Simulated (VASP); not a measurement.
Consider the following.

```
CELL_PARAMETERS angstrom
      0.00000     1.78672     1.78672
      1.78672     0.00000     1.78672
      1.78672     1.78672     0.00000
ATOMIC_POSITIONS crystal
  C  0.00000 0.00000 0.00000
  C  0.25000 0.25000 0.25000
```

The numbers are results of PBE GGA, VASP's PBE PAW potentials (set 64) (plane waves; VASP), not measurements. Run with 600 eV cut-off, 14×14×14 Γ-centred mesh, Gaussian smearing of 0.050 eV, potentials C.

Each row applies one change to this cell, which was relaxed at other settings and keeps the small stress of the first row; at a fixed cut-off the stress holds a Pulay part, so it need not integrate to ΔE exactly. Stress is in GPa, positive when the cell is compressed; gaps are those on the k-mesh, and 0.00 means metallic.

```csv
change,ΔE (meV/atom),σxx,σyy,σzz,"largest shear component, with its sign (GPa)",largest force (eV/Å),gap (eV)
none,0.0,-0.68,-0.68,-0.68,0.00,0.000,4.12
shear strain γ_xy = +0.5 % with the ions relaxed,0.2,-0.67,-0.67,-0.68,-2.79,0.000,4.11
shear strain γ_xy = -0.5 % with the ions relaxed,0.2,-0.67,-0.67,-0.68,2.79,0.000,4.11
shear strain γ_xy = +1.0 % with the ions relaxed,1.0,-0.62,-0.62,-0.68,-5.59,0.000,4.09
shear strain γ_xy = -1.0 % with the ions relaxed,1.0,-0.62,-0.62,-0.68,5.59,0.000,4.09
shear strain γ_xy = +1.5 % with the ions relaxed,2.2,-0.53,-0.53,-0.67,-8.38,0.000,4.07
shear strain γ_xy = -1.5 % with the ions relaxed,2.2,-0.53,-0.53,-0.67,8.38,0.000,4.07
shear strain γ_xy = +2.0 % with the ions relaxed,4.0,-0.41,-0.41,-0.66,-11.17,0.000,4.05
shear strain γ_xy = -2.0 % with the ions relaxed,4.0,-0.41,-0.41,-0.66,11.17,0.000,4.05
shear strain γ_xy = +2.5 % with the ions relaxed,6.2,-0.26,-0.26,-0.64,-13.96,0.000,4.02
shear strain γ_xy = -2.5 % with the ions relaxed,6.2,-0.26,-0.26,-0.64,13.96,0.000,4.02
shear strain γ_xy = +3.0 % with the ions relaxed,9.0,-0.07,-0.07,-0.62,-16.76,0.000,3.99
shear strain γ_xy = -3.0 % with the ions relaxed,9.0,-0.07,-0.07,-0.62,16.76,0.000,3.99
```

Failed runs are left out, and for metals the shear rows, which the mesh's noise covers.

The compound is C in the diamond structure.
